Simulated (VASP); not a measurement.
# LiTlSe2 (I-III-VI2 ordering on zincblende lattice): gaps by functional in VASP

```yaml
crystal:
  lattice:
    - [2.13089, 1.23027, 6.94607]
    - [-2.13089, 1.23027, 6.94607]
    - [0.00000, -2.46054, 6.94607]
  atoms:
    - { symbol: Li, position: [0.01109, 0.01109, 0.01109] }
    - { symbol: Tl, position: [0.48926, 0.48926, 0.48926] }
    - { symbol: Se, position: [0.36714, 0.36714, 0.36714] }
    - { symbol: Se, position: [0.88251, 0.88251, 0.88251] }
```

All runs share this cell. Band v is the last that the valence electrons fill when counted band by band, and c is the next. A negative gap between them is a band overlap, as in a metal.

```csv
level,gap (eV),least direct gap (eV),pressure (GPa)
PBE,0.00,0.00,1.3
LDA,0.00,0.00,-2.1
PBEsol,0.00,0.00,-0.7
```

Run times: 3 timed runs behind this (inputs of 4 atoms) took 6.1 to 8.8 min of wall time each, on one MPI rank of Intel Xeon Platinum 8488C. The hosts were shared with other jobs, which can slow a run.
